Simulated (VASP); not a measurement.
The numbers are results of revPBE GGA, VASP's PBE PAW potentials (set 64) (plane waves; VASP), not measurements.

VASP ran on this input.

### INCAR
```
SYSTEM=Yb
PREC=Accurate; ENCUT=520; LREAL=F
LASPH=T
EDIFF=1E-7; NELM=100; ALGO=Normal
LMAXMIX=6
ISMEAR=1; SIGMA=0.1
GGA=RE
ISIF=2
LWAVE=F; LCHARG=F
```

**KPOINTS**
```
Automatic mesh
0
Gamma
11 11 11
0 0 0
```

**POSCAR**
```
Yb
3.9935560
  0.0000000000   0.7071068081   0.7071068081
  0.7071068081   0.0000000000   0.7071068081
  0.7071068081   0.7071068081   0.0000000000
Yb
1
Cartesian
  0.0000000000   0.0000000000   0.0000000000
```

POTCAR, in this order: Yb_2 (PBE.64 set). Program: vasp_std.

The 4f electrons are frozen in the core of the lanthanide potential, so the 4f levels are missing from the bands. Divalent Yb has a full 4f shell, so no 4f moment is lost.

### Question
What does the run give for the energy per atom (σ→0), band gap (on the k-mesh)?

### Answer

- energy per atom (σ→0) = -1.252 eV/atom
- band gap (on the k-mesh) = none (metal, semimetal or under 0.01 eV)

OSZICAR:
```
...
DAV:   5    -0.123423208731E+01   -0.16982E-06   -0.16979E-06  1288   0.856E-03    0.710E+00
DAV:   6    -0.124506484296E+01   -0.10833E-01   -0.22189E-03  1040   0.431E-01    0.427E+00
DAV:   7    -0.125184969258E+01   -0.67848E-02   -0.49697E-03  1072   0.698E-01    0.678E-02
DAV:   8    -0.125194536570E+01   -0.95673E-04   -0.11696E-04  1048   0.112E-01    0.147E-02
DAV:   9    -0.125195408674E+01   -0.87210E-05   -0.10150E-05  1248   0.348E-02    0.378E-03
DAV:  10    -0.125195276954E+01    0.13172E-05   -0.31205E-06  1016   0.141E-02    0.322E-03
DAV:  11    -0.125195284691E+01   -0.77370E-07   -0.66650E-08   912   0.244E-03
   1 F= -.12519528E+01 E0= -.12517680E+01  d E =-.554679E-03
```

The solid is elemental Yb in the fcc structure. This cell is one point of a volume scan, at 1.06 of the reference volume.
